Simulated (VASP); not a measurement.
# PN: screened Coulomb integrals of an active space by constrained RPA: how much room the molecule needs

PN, molecule in box, 2 atoms in the cell. PBE, constrained RPA for the effective Coulomb interaction; PAW potentials N_GW, P_GW (PBE set).

| Room added around the molecule (Å) | Empty bands asked for | Screened Coulomb integral, mean over all pairs of target states (eV) | Bare Coulomb integral, mean over all pairs (eV) |
|---|---|---|---|
| 5 | 48 | 7.72 | 11.26 |
| 7 | 125 | 8.27 | 10.70 |
| 9 | 255 | 8.34 | 10.54 |
| 11 | 454 | 8.34 | 10.47 |

Limits: bands 6 and 7 have equal energies, and equal levels are mixed arbitrarily, so single integrals with them aren't fixed.

## Input of the first row

INCAR.step1:
```
  ALGO = Normal
  EDIFF = 1E-7
  ENCUT = 420
  GGA = PE
  ISMEAR = -1
  LASPH = True
  LCHARG = False
  LWAVE = True
  NELM = 150
  PREC = Accurate
  SIGMA = 0.02
```

INCAR.step2, as INCAR.step1 but for:
```
- NELM = 150
+ LOPTICS = True
+ NBANDS = 53
+ NELM = 40
+ NELMIN = 12
```

INCAR.step3:
```
  ALGO = CRPA
  ENCUT = 420
  ENCUTGW = 80
  GGA = PE
  ISMEAR = -1
  LASPH = True
  LCHARG = False
  LOCALIZED_BASIS = BLOCH
  LWAVE = False
  NBANDS = 56
  NCRPA_BANDS = 5 6 7
  NTARGET_STATES = 5 6 7
  PREC = Accurate
  PRECFOCK = Fast
  SIGMA = 0.02
```

KPOINTS:
```
k-points
0
Gamma
  1 1 1
```

POSCAR:
```
PN
1.0
    5.0000000000      0.0000000000      0.0000000000
    0.0000000000      5.0000000000      0.0000000000
    0.0000000000      0.0000000000      6.4900000000
N P
1 1
Direct
    0.5000000000      0.5000000000      0.3851412900
    0.5000000000      0.5000000000      0.6148587100
```

Commands (each step's output is kept before the next begins):
```
cat potpaw_PBE.64/N_GW/POTCAR potpaw_PBE.64/P_GW/POTCAR > POTCAR
cp INCAR.step1 INCAR
mpirun -np 8 vasp_std > vasp.out
cp INCAR.step2 INCAR
mpirun -np 8 vasp_std > vasp.out
cp INCAR.step3 INCAR
mpirun -np 8 vasp_std > vasp.out
```

VASP 6.6.1 took 7.0 s on 8 cores (Intel Xeon Platinum 8488C (Sapphire Rapids)), a shared host.
